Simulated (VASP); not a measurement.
Method: LDA (Ceperley-Alder, Perdew-Zunger), VASP's LDA PAW potentials (set 64) (plane waves; VASP 6.6.1).

VASP input:

**INCAR**
```
! general
SYSTEM   =  HgI
PREC     =  Accurate
ENCUT    =  400
LREAL    =  .FALSE.
LASPH    =  .TRUE.

! electronic loop
EDIFF    =  1E-6
NELM     =  100
ALGO     =  Normal
LMAXMIX  =  6

! smearing
ISMEAR   =  0
SIGMA    =  0.05

! ions
IBRION   =  2
NSW      =  60
ISIF     =  3
EDIFFG   =  -0.02

! output
LWAVE    =  .FALSE.
LCHARG   =  .FALSE.
```

File KPOINTS:
```
Automatic mesh
0
Gamma
6 6 6
0 0 0
```

POSCAR:
```
HgI
1
   -2.3416271885     2.3416271885     5.8290675929
    2.3416271885    -2.3416271885     5.8290675929
    2.3416271885     2.3416271885    -5.8290675929
Hg I
2 2
Direct
  0.8879338755   0.8879338755   0.0000000000
  0.1120661245   0.1120661245   0.0000000000
  0.6503217797   0.6503217797   0.0000000000
  0.3496782203   0.3496782203   0.0000000000
```

POTCAR, in this order: Hg I (LDA.64 set). Program: vasp_std.

Output

OSZICAR:
```
       N       E                     dE             d eps       ncg     rms          rms(c)
DAV:   1     0.223927331606E+03    0.22393E+03   -0.14951E+04  1380   0.118E+03
DAV:   2     0.526432545596E+01   -0.21866E+03   -0.21401E+03  1569   0.295E+02
DAV:   3    -0.706826502675E+01   -0.12333E+02   -0.12264E+02  1646   0.682E+01
DAV:   4    -0.723920500765E+01   -0.17094E+00   -0.17090E+00  1774   0.750E+00
DAV:   5    -0.724043277709E+01   -0.12278E-02   -0.12277E-02  1695   0.702E-01    0.936E+00
DAV:   6    -0.687091330817E+01    0.36952E+00   -0.90515E-01  1704   0.105E+01    0.702E+00
DAV:   7    -0.684469625578E+01    0.26217E-01   -0.33730E-01  1569   0.345E+00    0.254E+00
DAV:   8    -0.683969438984E+01    0.50019E-02   -0.53892E-02  1478   0.234E+00    0.585E-01
DAV:   9    -0.683937832620E+01    0.31606E-03   -0.60585E-03  1569   0.863E-01    0.172E-01
DAV:  10    -0.683921586434E+01    0.16246E-03   -0.75583E-04  1698   0.297E-01    0.262E-02
DAV:  11    -0.683922016418E+01   -0.42998E-05   -0.12827E-04  1513   0.880E-02    0.326E-02
DAV:  12    -0.683921605031E+01    0.41139E-05   -0.15450E-05  1593   0.363E-02    0.171E-02
DAV:  13    -0.683921648070E+01   -0.43039E-06   -0.68113E-06  1541   0.140E-02
   1 F= -.68392165E+01 E0= -.68392165E+01  d E =-.683922E+01
       N       E                     dE             d eps       ncg     rms          rms(c)
DAV:   1    -0.683986271877E+01   -0.64667E-03   -0.78033E-02  1394   0.165E+00    0.102E-01
DAV:   2    -0.683961995899E+01    0.24276E-03   -0.69741E-04  1583   0.209E-01    0.442E-02
DAV:   3    -0.683952301722E+01    0.96942E-04   -0.15371E-04  1513   0.768E-02    0.247E-02
DAV:   4    -0.683951404686E+01    0.89704E-05   -0.23745E-05  1639   0.335E-02    0.107E-02
DAV:   5    -0.683951369910E+01    0.34776E-06   -0.13166E-06  1098   0.774E-03
   2 F= -.68395137E+01 E0= -.68395137E+01  d E =-.297218E-03
       N       E                     dE             d eps       ncg     rms          rms(c)
DAV:   1    -0.684132175754E+01   -0.18077E-02   -0.34835E-01  1394   0.348E+00    0.220E-01
DAV:   2    -0.684023995716E+01    0.10818E-02   -0.31077E-03  1569   0.442E-01    0.928E-02
DAV:   3    -0.683980472061E+01    0.43524E-03   -0.68810E-04  1506   0.163E-01    0.518E-02
DAV:   4    -0.683976485377E+01    0.39867E-04   -0.10714E-04  1618   0.709E-02    0.229E-02
DAV:   5    -0.683976339808E+01    0.14557E-05   -0.58599E-06  1520   0.161E-02    0.111E-02
DAV:   6    -0.683976331400E+01    0.84082E-07   -0.36997E-07   858   0.447E-03
   3 F= -.68397633E+01 E0= -.68397633E+01  d E =-.546833E-03
       N       E                     dE             d eps       ncg     rms          rms(c)
DAV:   1    -0.684043400544E+01   -0.67061E-03   -0.26959E-02  1380   0.115E+00    0.164E-01
DAV:   2    -0.684003169198E+01    0.40231E-03   -0.17947E-03  1576   0.392E-01    0.573E-02
DAV:   3    -0.683996329111E+01    0.68401E-04   -0.15685E-04  1569   0.875E-02    0.504E-02
DAV:   4    -0.683994673577E+01    0.16555E-04   -0.33446E-05  1513   0.335E-02    0.926E-03
DAV:   5    -0.683994598208E+01    0.75369E-06   -0.47790E-06  1447   0.187E-02
   4 F= -.68399460E+01 E0= -.68399460E+01  d E =-.182668E-03
```

OUTCAR:
```
------------------------ aborting loop because EDIFF is reached ----------------------------------------
  FORCE on cell =-STRESS in cart. coord.  units (eV):
  Direction    XX          YY          ZZ          XY          YZ          ZX
  --------------------------------------------------------------------------------------
  Total       -0.0111319     -0.0111319     -0.0066480      0.0000000     -0.0000000      0.0000000
  in kB       -0.1393079     -0.1393079     -0.0831951      0.0000000     -0.0000000      0.0000000
  external PRESSURE =      -0.1206037 kB  Pullay stress =       0.0000000 kB
  volume of cell :      128.03
      direct lattice vectors                 reciprocal lattice vectors
    -2.346488526  2.346488526  5.813108351     0.000000000  0.213084358  0.086012503
     2.346488526 -2.346488526  5.813108351     0.213084358  0.000000000  0.086012503
     2.346488526  2.346488526 -5.813108351     0.213084358  0.213084358  0.000000000
  FREE ENERGIE OF THE ION-ELECTRON SYSTEM (eV)
  ---------------------------------------------------
  free  energy   TOTEN  =        -6.8399459821 eV

  energy  without entropy=       -6.8399459821  energy(sigma->0) =       -6.83994598

 reached required accuracy - stopping structural energy minimisation
```
(Selected blocks of OUTCAR.)

### CONTCAR
```
HgI
   1.00000000000000
    -2.3464885255059338    2.3464885255059338    5.8131083506849670
     2.3464885255059338   -2.3464885255059338    5.8131083506849670
     2.3464885255059338    2.3464885255059338   -5.8131083506849670
  Hg              I
     2     2
Direct
     0.8874301293438278    0.8874301293438278    0.0000000000000000
     0.1125698706561722    0.1125698706561722    0.0000000000000000
     0.6496148700333095    0.6496148700333095    0.0000000000000000
     0.3503851299666906    0.3503851299666906    1.0000000000000000
```

The structure comes from a computed database's HgI entry (I4/mmm); how it stands against other phases isn't given here. This run relaxes it. Symmetry was kept, so distortions that lower it aren't found. The start is the result of an earlier pass.
